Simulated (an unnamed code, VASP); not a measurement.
## SnGe in two plane-wave programs

Wanted: the spread between two codes on one cell, functional and k mesh. The cell is taken from a series of runs on this material, whose earlier steps may have relaxed, scaled, displaced or heated it; both programs get it as it stands.

Main program and level: unnamed code; plane waves, with VASP 6.6.1 beside it; zone-centre phonons at PBEsol.

## 1. The structure

The cell holds 2 atoms: 1 Ge and 1 Sn. Its edges and angles: a = 4.515 Å, b = 4.354 Å, c = 25.300 Å, α = 90.0°, β = 90.0°, γ = 121.2°. Vacuum lies along c.

Coordinates:

```xyz
2
Lattice="4.5145 0.0000 0.0000 -2.2573 3.7235 0.0000 0.0000 0.0000 25.3000" Properties=species:S:1:pos:R:3
Ge    0.0000    2.4630   10.3414
Sn    2.2573    1.2605    9.6586
```

## 2. VASP: zone-centre phonons, PBEsol

Second derivatives magnify differences that forces hide, and they need a tight electronic threshold.

Lines of VASP's logs that name or quote its potential files are left out.

INCAR

```
SYSTEM = SnGe
PREC = Accurate
ENCUT = 500
EDIFF = 1E-08
NELM = 120
ISMEAR = 0
SIGMA = 0.01
LREAL = .FALSE.
ALGO = Normal
GGA = PS
NBANDS = 20
LORBIT = 11
LWAVE = .FALSE.
LCHARG = .FALSE.
ISIF = 2
IBRION = 8
LASPH = .TRUE.
GGA_COMPAT = .FALSE.
NELMDL = -8
KPAR = 2
```

POSCAR

```
SnGe
1.0
    4.5145205393      0.0000000000      0.0000000000
   -2.2572602697      3.7235137838      0.0000000000
    0.0000000000      0.0000000000     25.3000000000
Ge Sn
1 1
Direct
    0.3307316103      0.6614632205      0.4087492548
    0.6692683898      0.3385367795      0.3817645792
```

KPOINTS

```
Automatic mesh
0
Gamma
9 9 1
0 0 0
```

The projector-augmented-wave data sets are Ge_d and Sn_d (PBE family, release 64).

On the command line:

```console
> mpirun -np 2 vasp_std
```

Numbers of over 12 decimals in the logs are rounded to 6 here.

Log:

```text
[banner, memory and clock lines left out]
running    2 mpi-ranks, on    1 nodes
 distrk:  each k-point on    1 cores,    2 groups
 distr:  one band on    1 cores,    1 groups

 POSCAR found type information on POSCAR GeSn
 POSCAR found :  2 types and       2 ions
|                                                                             |
|               ----> ADVICE to this user running VASP <----                  |
|                                                                             |
|     You enforced a specific xc type in the INCAR file but a different       |
|     [... a line on the potential file left out ...]
|     I HOPE YOU KNOW WHAT YOU ARE DOING!                                     |
|                                                                             |

 LDA part: xc-table for (Slater+PW92), standard interpolation
 POSCAR, INCAR and KPOINTS ok, starting setup
 FFT: planning ... GRIDC
 FFT: planning ... GRID_SOFT
 FFT: planning ... GRID
 WAVECAR not read
 entering main loop
       N       E                     dE             d eps       ncg     rms          rms(c)
DAV:   1     0.157819069057E+03    0.15782E+03   -0.13030E+04  1240   0.117E+03
DAV:   2     0.764132949777E+01   -0.15018E+03   -0.14703E+03  1164   0.253E+02
DAV:   3    -0.765867938432E+01   -0.15300E+02   -0.15262E+02  1384   0.104E+02
DAV:   4    -0.815437184200E+01   -0.49569E+00   -0.49132E+00  1208   0.224E+01
DAV:   5    -0.817794591561E+01   -0.23574E-01   -0.23572E-01  1400   0.429E+00
DAV:   6    -0.817879228634E+01   -0.84637E-03   -0.84637E-03  1468   0.612E-01
DAV:   7    -0.817881717745E+01   -0.24891E-04   -0.24892E-04  1448   0.966E-02
DAV:   8    -0.817881795910E+01   -0.78165E-06   -0.78117E-06  1520   0.182E-02    0.286E+00
DAV:   9    -0.802906634893E+01    0.14975E+00   -0.23586E-01  1216   0.365E+00    0.161E+00
DAV:  10    -0.797413293452E+01    0.54933E-01   -0.12809E-01  1208   0.312E+00    0.299E-01
DAV:  11    -0.797234159232E+01    0.17913E-02   -0.20882E-02  1200   0.151E+00    0.140E-01
DAV:  12    -0.797146354975E+01    0.87804E-03   -0.24389E-03  1232   0.380E-01    0.601E-02
DAV:  13    -0.797109795332E+01    0.36560E-03   -0.39736E-04  1360   0.124E-01    0.337E-02
DAV:  14    -0.797104784011E+01    0.50113E-04   -0.33866E-04  1164   0.918E-02    0.204E-02
[...]
DAV:  21    -0.797174892613E+01   -0.24381E-04   -0.71775E-07  1212   0.321E-03    0.393E-04
DAV:  22    -0.797176223503E+01   -0.13309E-04   -0.57348E-07   944   0.234E-03    0.192E-04
DAV:  23    -0.797176381251E+01   -0.15775E-05   -0.23083E-08  1112   0.911E-04    0.103E-04
DAV:  24    -0.797176530966E+01   -0.14971E-05   -0.38210E-08   932   0.476E-04    0.466E-05
DAV:  25    -0.797176544519E+01   -0.13553E-06   -0.65191E-10  1124   0.229E-04    0.206E-05
DAV:  26    -0.797176553869E+01   -0.93496E-07   -0.26941E-10   884   0.133E-04    0.737E-06
DAV:  27    -0.797176556916E+01   -0.30470E-07    0.45136E-10  1004   0.914E-05    0.466E-06
DAV:  28    -0.797176557636E+01   -0.71996E-08    0.78821E-10   836   0.664E-05
   1 F= -.79717656E+01 E0= -.79716959E+01  d E =-.139306E-03
 Linear response reoptimize wavefunctions to high precision
DAV:   1    -0.797176557993E+01   -0.35743E-08    0.85464E-10   904   0.418E-05
DAV:   2    -0.797176557990E+01    0.34561E-10    0.87517E-10   816   0.247E-05
 Linear response DOF=           6
 Linear response progress:
  Degree of freedom:   1/  6
       N       E                     dE             d eps       ncg     rms          rms(c)
RMM:   1    -0.188937396039E+00   -0.18894E+00    0.69980E+00  2257   0.414E+01
RMM:   2    -0.196505684616E+00   -0.75683E-02   -0.15702E-02  2999   0.961E-01    0.652E-02
RMM:   3    -0.196622694147E+00   -0.11701E-03   -0.20966E-03  3278   0.361E-01    0.377E-02
RMM:   4    -0.196615475626E+00    0.72185E-05   -0.28789E-04  3307   0.144E-01    0.765E-03
RMM:   5    -0.196638318147E+00   -0.22843E-04   -0.48377E-05  3426   0.590E-02    0.369E-03
RMM:   6    -0.196666396862E+00   -0.28079E-04   -0.89096E-06  3358   0.229E-02    0.815E-04
RMM:   7    -0.196668907273E+00   -0.25104E-05   -0.23732E-06  3333   0.106E-02    0.535E-04
RMM:   8    -0.196671815163E+00   -0.29079E-05   -0.91115E-07  3471   0.492E-03    0.122E-04
RMM:   9    -0.196671216061E+00    0.59910E-06   -0.40608E-07  3413   0.257E-03    0.168E-04
[...]
RMM:   7    -0.196191280752E+00   -0.53400E-05   -0.15358E-06  2039   0.103E-02    0.523E-04
RMM:   8    -0.196190948745E+00    0.33201E-06   -0.50417E-07  2051   0.523E-03    0.259E-04
RMM:   9    -0.196192754470E+00   -0.18057E-05   -0.13053E-07  2094   0.250E-03    0.769E-05
RMM:  10    -0.196193243270E+00   -0.48880E-06   -0.53595E-08  2101   0.126E-03    0.589E-05
RMM:  11    -0.196194035894E+00   -0.79262E-06   -0.21491E-08  2086   0.682E-04    0.172E-05
RMM:  12    -0.196193777119E+00    0.25877E-06   -0.64395E-08  2241   0.358E-04    0.319E-05
RMM:  13    -0.196194076779E+00   -0.29966E-06   -0.16855E-08  2078   0.193E-04    0.767E-06
RMM:  14    -0.196193959391E+00    0.11739E-06    0.38466E-08  2172   0.114E-04    0.123E-05
RMM:  15    -0.196194015233E+00   -0.55842E-07   -0.11487E-08  2155   0.747E-05    0.620E-06
RMM:  16    -0.196194137087E+00   -0.12185E-06   -0.20950E-09  2091   0.612E-05    0.126E-05
[...]
force on displaced ion       1 direction 3 :  -0.000   0.171  -3.052
 Linear response progress:
  Degree of freedom:   4/  6
       N       E                     dE             d eps       ncg     rms          rms(c)
RMM:   1    -0.214666965373E+00   -0.21467E+00    0.36658E-01  1908   0.849E+00
RMM:   2    -0.220260370428E+00   -0.55934E-02   -0.23789E-02  2922   0.131E+00    0.952E-02
RMM:   3    -0.220449988956E+00   -0.18962E-03   -0.41581E-03  3248   0.618E-01    0.340E-02
RMM:   4    -0.220450891647E+00   -0.90269E-06   -0.96386E-04  3487   0.308E-01    0.203E-02
RMM:   5    -0.220447139570E+00    0.37521E-05   -0.28924E-04  3283   0.150E-01    0.877E-03
RMM:   6    -0.220462589901E+00   -0.15450E-04   -0.77728E-05  3560   0.843E-02    0.472E-03
RMM:   7    -0.220479319433E+00   -0.16730E-04   -0.20040E-05  3432   0.414E-02    0.180E-03
RMM:   8    -0.220482884508E+00   -0.35651E-05   -0.61085E-06  3638   0.210E-02    0.163E-03
RMM:   9    -0.220484205977E+00   -0.13215E-05   -0.25724E-06  3535   0.114E-02    0.186E-03
RMM:  10    -0.220482591182E+00    0.16148E-05   -0.11041E-06  3516   0.617E-03    0.252E-03
RMM:  11    -0.220488951697E+00   -0.63605E-05   -0.98618E-07  3318   0.333E-03    0.595E-04
RMM:  12    -0.220491124800E+00   -0.21731E-05   -0.62486E-07  3489   0.184E-03    0.171E-04
RMM:  13    -0.220492244021E+00   -0.11192E-05   -0.53362E-07  3449   0.992E-04    0.134E-04
RMM:  14    -0.220493467713E+00   -0.12237E-05   -0.22296E-07  3373   0.553E-04    0.217E-04
RMM:  15    -0.220492983372E+00    0.48434E-06   -0.13408E-07  3431   0.307E-04    0.688E-05
RMM:  16    -0.220493138920E+00   -0.15555E-06   -0.72925E-08  3292   0.186E-04    0.290E-05
RMM:  17    -0.220493116480E+00    0.22440E-07   -0.18946E-08  3456   0.105E-04    0.132E-05
RMM:  18    -0.220493067139E+00    0.49341E-07   -0.11518E-08  3469   0.662E-05    0.665E-07
RMM:  19    -0.220493069543E+00   -0.24043E-08   -0.94288E-09  3361   0.453E-05    0.104E-06
 first order change of Fermi-energy  -0.14570E-02
 force on displaced ion       2 direction 1 :  -8.033  -0.032  -0.005
 Linear response progress:
  Degree of freedom:   5/  6
       N       E                     dE             d eps       ncg     rms          rms(c)
RMM:   1    -0.214033508990E+00   -0.21403E+00    0.40493E-01  1149   0.870E+00
RMM:   2    -0.219630394259E+00   -0.55969E-02   -0.23745E-02  1822   0.130E+00    0.940E-02
RMM:   3    -0.219846049433E+00   -0.21566E-03   -0.41536E-03  2026   0.603E-01    0.339E-02
RMM:   4    -0.219834765115E+00    0.11284E-04   -0.93928E-04  2076   0.304E-01    0.196E-02
RMM:   5    -0.219831528919E+00    0.32362E-05   -0.28639E-04  2017   0.148E-01    0.858E-03
RMM:   6    -0.219847102904E+00   -0.15574E-04   -0.74939E-05  2122   0.830E-02    0.501E-03
RMM:   7    -0.219864026283E+00   -0.16923E-04   -0.22549E-05  2043   0.414E-02    0.229E-03
RMM:   8    -0.219869033028E+00   -0.50067E-05   -0.61964E-06  2087   0.212E-02    0.167E-03
RMM:   9    -0.219870209001E+00   -0.11760E-05   -0.19020E-06  2249   0.113E-02    0.188E-03
RMM:  10    -0.219867356179E+00    0.28528E-05   -0.43724E-07  2007   0.598E-03    0.287E-03
RMM:  11    -0.219875309835E+00   -0.79537E-05   -0.78244E-08  1911   0.332E-03    0.456E-04
RMM:  12    -0.219877717542E+00   -0.24077E-05    0.11430E-07  2117   0.174E-03    0.285E-04
RMM:  13    -0.219877702346E+00    0.15196E-07    0.12269E-07  1997   0.934E-04    0.175E-04
RMM:  14    -0.219878050104E+00   -0.34776E-06    0.70111E-08  1920   0.530E-04    0.714E-05
[...]
RMM:  19    -0.219878097229E+00    0.32770E-06   -0.47073E-09  2059   0.507E-05    0.571E-05
RMM:  20    -0.219878133933E+00   -0.36704E-07    0.30131E-09  2004   0.378E-05    0.436E-05
RMM:  21    -0.219878233861E+00   -0.99928E-07   -0.27126E-11  1952   0.355E-05    0.157E-05
RMM:  22    -0.219878256022E+00   -0.22160E-07   -0.15226E-09  2111   0.300E-05    0.105E-05
RMM:  23    -0.219878288934E+00   -0.32913E-07    0.11635E-10  2058   0.282E-05    0.411E-06
RMM:  24    -0.219878299393E+00   -0.10459E-07    0.41814E-10  1936   0.272E-05    0.116E-06
RMM:  25    -0.219878313918E+00   -0.14525E-07   -0.58465E-10  1992   0.270E-05    0.234E-06
RMM:  26    -0.219878314199E+00   -0.28142E-09   -0.11230E-10  1910   0.267E-05    0.237E-06
 first order change of Fermi-energy   0.46232E+00
 force on displaced ion       2 direction 2 :   0.000  -8.566   0.165
 Linear response progress:
  Degree of freedom:   6/  6
       N       E                     dE             d eps       ncg     rms          rms(c)
RMM:   1    -0.228656353090E+00   -0.22866E+00    0.80787E-01  1137   0.105E+01
RMM:   2    -0.236031587682E+00   -0.73752E-02   -0.21974E-02  1905   0.978E-01    0.641E-02
RMM:   3    -0.236126283653E+00   -0.94696E-04   -0.23919E-03  2062   0.403E-01    0.248E-02
RMM:   4    -0.236056674636E+00    0.69609E-04   -0.49915E-04  1958   0.182E-01    0.164E-02
RMM:   5    -0.236053930103E+00    0.27445E-05   -0.10199E-04  2159   0.936E-02    0.113E-02
RMM:   6    -0.236040460175E+00    0.13470E-04   -0.29379E-05  1843   0.512E-02    0.311E-03
RMM:   7    -0.236039458609E+00    0.10016E-05   -0.90792E-06  2161   0.238E-02    0.111E-03
RMM:   8    -0.236047374627E+00   -0.79160E-05   -0.19077E-06  2018   0.122E-02    0.874E-04
RMM:   9    -0.236057178263E+00   -0.98036E-05   -0.75264E-07  1805   0.653E-03    0.494E-04
RMM:  10    -0.236058642386E+00   -0.14641E-05   -0.29155E-07  2019   0.326E-03    0.336E-04
RMM:  11    -0.236062542752E+00   -0.39004E-05   -0.25661E-07  1925   0.190E-03    0.219E-04
RMM:  12    -0.236063199780E+00   -0.65703E-06   -0.88254E-08  1995   0.946E-04    0.967E-05
RMM:  13    -0.236063619226E+00   -0.41945E-06   -0.20161E-07  1941   0.631E-04    0.562E-05
RMM:  14    -0.236063947931E+00   -0.32871E-06   -0.71862E-09  1970   0.332E-04    0.315E-05
RMM:  15    -0.236064012860E+00   -0.64928E-07   -0.81274E-08  1997   0.218E-04    0.213E-05
RMM:  16    -0.236063927667E+00    0.85193E-07   -0.33949E-08  2021   0.138E-04    0.945E-06
RMM:  17    -0.236063977223E+00   -0.49556E-07   -0.14442E-08  1971   0.990E-05    0.818E-06
RMM:  18    -0.236064079777E+00   -0.10255E-06   -0.13621E-08  2048   0.737E-05    0.315E-06
RMM:  19    -0.236064064128E+00    0.15649E-07   -0.45019E-09  2033   0.454E-05    0.266E-06
RMM:  20    -0.236064056852E+00    0.72755E-08   -0.59151E-09  2015   0.403E-05    0.128E-06
 first order change of Fermi-energy   0.30236E+00
 force on displaced ion       2 direction 3 :  -0.000   0.165  -3.027
 Linear response finished
```

Hardware: 2 MPI ranks of AMD EPYC 7R43 (Zen 3), shared host.

OUTCAR, selected parts (step 2):

```text
ion  position               nearest neighbor table
   1  0.331  0.661  0.409-   2 2.61   2 2.65   2 2.65
   2  0.669  0.339  0.382-   1 2.61   1 2.65   1 2.65

  LATTYP: Found a base centered orthorhombic cell.
 ALAT       =     4.5145205393
 B/A-ratio  =     1.6495721977
 C/A-ratio  =     5.6041388625

 Subroutine GETGRP returns: Found  2 space group operations
 (whereof  2 operations were pure point group operations)

The static configuration has the point symmetry C_1h.

 Found     25 irreducible k-points:

   k-points           NKPTS =     25   k-points in BZ     NKDIM =     25   number of bands    NBANDS=     20

   dimension x,y,z NGX =    36 NGY =   32 NGZ =  192
   dimension x,y,z NGXF=    72 NGYF=   64 NGZF=  384

   ENCUT  =  500.0 eV  36.75 Ry    6.06 a.u.   8.23  7.94 46.13*2*pi/ulx,y,z

   NELECT =      28.0000    total number of electrons

 k-points in reciprocal lattice and weights: Automatic mesh
   0.00000000  0.00000000  0.00000000       0.012
   0.11111111  0.00000000  0.00000000       0.049
   0.22222222  0.00000000  0.00000000       0.049
   0.33333333  0.00000000  0.00000000       0.049
   0.44444444  0.00000000  0.00000000       0.049
   0.00000000  0.11111111  0.00000000       0.025
   0.11111111  0.11111111  0.00000000       0.049
   0.22222222  0.11111111  0.00000000       0.049
   0.33333333  0.11111111  0.00000000       0.049
[...]
0.00000000  0.44444444  0.00000000       0.025
   0.11111111  0.44444444  0.00000000       0.025

 average (electrostatic) potential at core
       1 -81.8979       2-109.8323

  Total       -1.6275828     -0.5466803     -0.0283859      0.0000000      0.0017634     -0.0000000
  in kB       -6.1315256     -2.0594861     -0.1069369      0.0000000      0.0066431     -0.0000000
  external PRESSURE =      -2.7659829 kB  Pullay stress =       0.0000000 kB

  energy-cutoff  :      500.00
  volume of cell :      425.29
      direct lattice vectors                 reciprocal lattice vectors
     4.514520539  0.000000000  0.000000000     0.221507465  0.134281764  0.000000000
    -2.257260270  3.723513784  0.000000000     0.000000000  0.268563528  0.000000000
     0.000000000  0.000000000 25.300000000     0.000000000  0.000000000  0.039525692

 POSITION                                       TOTAL-FORCE (eV/Angst)
 -----------------------------------------------------------------------------------
      0.00000      2.46297     10.34136        -0.000000      0.002781      0.001678
      2.25726      1.26055      9.65864         0.000000     -0.002781     -0.001678
 -----------------------------------------------------------------------------------
    total drift:                                0.000030     -0.000215      0.000013

 Eigenvectors and eigenvalues of the dynamical matrix
 ----------------------------------------------------

   1 f  =    6.818081 THz    42.839267 2PiTHz  227.426704 cm-1    28.197305 meV
             X         Y         Z           dx          dy          dz
      0.000000  2.462967 10.341356     0.000000   -0.787285    0.024293
      2.257260  1.260546  9.658644    -0.000000    0.615825   -0.018753

   2 f  =    6.600015 THz    41.469118 2PiTHz  220.152808 cm-1    27.295457 meV
             X         Y         Z           dx          dy          dz
      0.000000  2.462967 10.341356     0.787624    0.000000   -0.000000
      2.257260  1.260546  9.658644    -0.616156   -0.000000    0.000000

   3 f  =    4.059208 THz    25.504755 2PiTHz  135.400598 cm-1    16.787527 meV
             X         Y         Z           dx          dy          dz
      0.000000  2.462967 10.341356    -0.000000   -0.023744   -0.788569
      2.257260  1.260546  9.658644     0.000000    0.019455    0.614179

   4 f/i=    0.000867 THz     0.005449 2PiTHz    0.028926 cm-1     0.003586 meV
             X         Y         Z           dx          dy          dz
      0.000000  2.462967 10.341356     0.616156   -0.000000   -0.000000
      2.257260  1.260546  9.658644     0.787624   -0.000000   -0.000000

   5 f/i=    0.000936 THz     0.005882 2PiTHz    0.031225 cm-1     0.003871 meV
             X         Y         Z           dx          dy          dz
      0.000000  2.462967 10.341356    -0.000000   -0.584735   -0.194269
      2.257260  1.260546  9.658644    -0.000000   -0.747438   -0.248358

   6 f/i=    0.008698 THz     0.054652 2PiTHz    0.290140 cm-1     0.035973 meV
             X         Y         Z           dx          dy          dz
      0.000000  2.462967 10.341356     0.000000   -0.194175    0.582948
      2.257260  1.260546  9.658644     0.000000   -0.248431    0.748833

 ELASTIC MODULI CONTR FROM IONIC RELAXATION (kBar)
 Direction    XX          YY          ZZ          XY          YZ          ZX
 --------------------------------------------------------------------------------
 XX         -20.1066     15.9439     -4.8394      0.0000    -11.6365      0.0000
 YY          15.9439    -32.0071     -5.9072      0.0000     15.0468     -0.0000
 ZZ          -4.8394     -5.9072     -6.0686      0.0000      0.1278     -0.0000
 XY           0.0000      0.0000      0.0000    -10.0936     -0.0000    -12.5800
 YZ         -11.6365     15.0468      0.1278     -0.0000     -8.4834      0.0000
 ZX           0.0000     -0.0000     -0.0000    -12.5800      0.0000    -15.6788
 --------------------------------------------------------------------------------
```

(Continued in part 2 of 2.)

[Lines on the potential files, build, host, timing and source positions are cut from VASP's logs without a mark.]

[Logs are printed without paths, hosts, clocks, repeated set-up lines and the standing remarks that a program may print on its own settings, such as how far it seeks lower states.]

[Hosts, paths, dates, database ids (printed as entryN), source tags and the programs' standing remarks are cut or masked in the printed files.]
